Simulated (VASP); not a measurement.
Input:

```xyz
2
Lattice="0.0000 2.2480 2.2480 2.2480 0.0000 2.2480 2.2480 2.2480 0.0000" Properties=species:S:1:pos:R:3 pbc="T T T"
Ga     0.0000     0.0000     0.0000
N      3.3720     3.3720     3.3720
```

Level of theory: PBEsol GGA, VASP's PBE PAW potentials (set 64) (plane waves; VASP 6.6.1). Numerical set-up: 520 eV cut-off, 14×14×14 Γ-centred mesh, Gaussian smearing of 0.010 eV, potentials Ga_d N.

The dielectric response may not be converged in the k-mesh; for small gaps it tends to come out too large.

Problem. The job: GaN (space group F-43m), 2 atoms, PBEsol, DFPT for ε, Born charges and Γ modes, 520 eV, 14×14×14 Γ-centred mesh. Roughly how much core time does it take on a busy server core?

Solution. About 20 core-minutes (one run on a shared machine, a rough figure). It had 104 irreducible k-points, 13 bands, up to 624 plane waves and 155 electronic steps.

The structure comes from a computed database's GaN entry (F-43m); how it stands against other phases isn't given here. It was relaxed first.
